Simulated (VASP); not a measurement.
These are LDA (Ceperley-Alder, Perdew-Zunger), VASP's LDA PAW potentials (set 64) (plane waves; VASP 6.6.1) values and carry that method's errors.

The input files of a VASP run:

File POSCAR:
```
GeS
1
   10.8594490000     0.0000000000     0.0000000000
    0.0000000000     3.6294430000     0.0000000000
    0.0000000000     0.0000000000     4.5561490000
Ge S
4 4
Direct
  0.8722500000   0.2500000000   0.3668900000
  0.1277500000   0.7500000000   0.6331100000
  0.6277500000   0.7500000000   0.8668900000
  0.3722500000   0.2500000000   0.1331100000
  0.6548300000   0.2500000000   0.5147900000
  0.3451700000   0.7500000000   0.4852100000
  0.8451700000   0.7500000000   0.0147900000
  0.1548300000   0.2500000000   0.9852100000
```

**INCAR**
```
! general
SYSTEM =GeS
PREC   =Accurate
ENCUT  =180
LREAL  =F
LASPH  =T

! electronic loop
EDIFF  =1E-6
NELM   =100
ALGO   =Normal
LMAXMIX=4

! smearing
ISMEAR =-1
SIGMA  =0.05

! ions
ISIF   =2

! output
LWAVE  =F
LCHARG =F
```

**KPOINTS**
```
Automatic mesh
0
Gamma
 3 3 3
0.5 0.5 0.5
```

POTCAR, in this order: Ge_d S (LDA.64 set). Program: vasp_std.

What VASP printed:

**OSZICAR**
```
       N       E                     dE             d eps       ncg     rms          rms(c)
DAV:   1     0.512421505625E+03    0.51242E+03   -0.23932E+04   800   0.114E+03
DAV:   2     0.328641353945E+02   -0.47956E+03   -0.46174E+03   848   0.334E+02
DAV:   3    -0.222947025397E+02   -0.55159E+02   -0.53956E+02   920   0.980E+01
DAV:   4    -0.238703680830E+02   -0.15757E+01   -0.15691E+01   896   0.165E+01
DAV:   5    -0.238962739836E+02   -0.25906E-01   -0.25896E-01   856   0.209E+00    0.233E+01
DAV:   6    -0.213189441939E+02    0.25773E+01   -0.56568E+00   992   0.172E+01    0.141E+01
DAV:   7    -0.211115714278E+02    0.20737E+00   -0.25449E+00   856   0.105E+01    0.178E+00
DAV:   8    -0.210717567985E+02    0.39815E-01   -0.25345E-01   912   0.306E+00    0.756E-01
DAV:   9    -0.210658456485E+02    0.59112E-02   -0.25555E-02   880   0.870E-01    0.192E-01
DAV:  10    -0.210655923813E+02    0.25327E-03   -0.25114E-03   888   0.250E-01    0.960E-02
DAV:  11    -0.210655923692E+02    0.12140E-07   -0.14877E-04   880   0.624E-02    0.628E-02
DAV:  12    -0.210655865140E+02    0.58553E-05   -0.32416E-05   904   0.357E-02    0.114E-02
DAV:  13    -0.210655866780E+02   -0.16407E-06   -0.25599E-06   688   0.682E-03
   1 F= -.21065587E+02 E0= -.21065587E+02  d E =-.192294E-06
```

**OUTCAR**
```
------------------------ aborting loop because EDIFF is reached ----------------------------------------
  FORCE on cell =-STRESS in cart. coord.  units (eV):
  Direction    XX          YY          ZZ          XY          YZ          ZX
  --------------------------------------------------------------------------------------
  Total     -191.5849248   -191.5940578   -190.6959278      0.0000000     -0.0000000      0.0000000
  in kB    -1709.3312265  -1709.4127117  -1701.3995469      0.0000000     -0.0000000      0.0000000
  external PRESSURE =   -1706.7144950 kB  Pullay stress =       0.0000000 kB
  volume of cell :      179.57
      direct lattice vectors                 reciprocal lattice vectors
    10.859449000  0.000000000  0.000000000     0.092085703  0.000000000  0.000000000
     0.000000000  3.629443000  0.000000000     0.000000000  0.275524371  0.000000000
     0.000000000  0.000000000  4.556149000     0.000000000  0.000000000  0.219483603
  FREE ENERGIE OF THE ION-ELECTRON SYSTEM (eV)
  ---------------------------------------------------
  free  energy   TOTEN  =       -21.0655866780 eV

  energy  without entropy=      -21.0655864857  energy(sigma->0) =      -21.06558658
```
(Selected blocks of OUTCAR.)

At this cut-off the stress carries a Pulay error, which pulls relaxed volumes low.

The structure comes from a computed database's GeS entry, a phase known from measurement. The cell was not relaxed at this level. The k-mesh is coarse (spacing up to 0.58 per Å, 2π included), so the numbers may not be converged in it. The run is one of a series of settings (ENCUT = 180, KPOINTS 3×3×3 Γ-centred mesh shifted by (0.5, 0.5, 0.5) against the base run), some of them coarse on purpose.
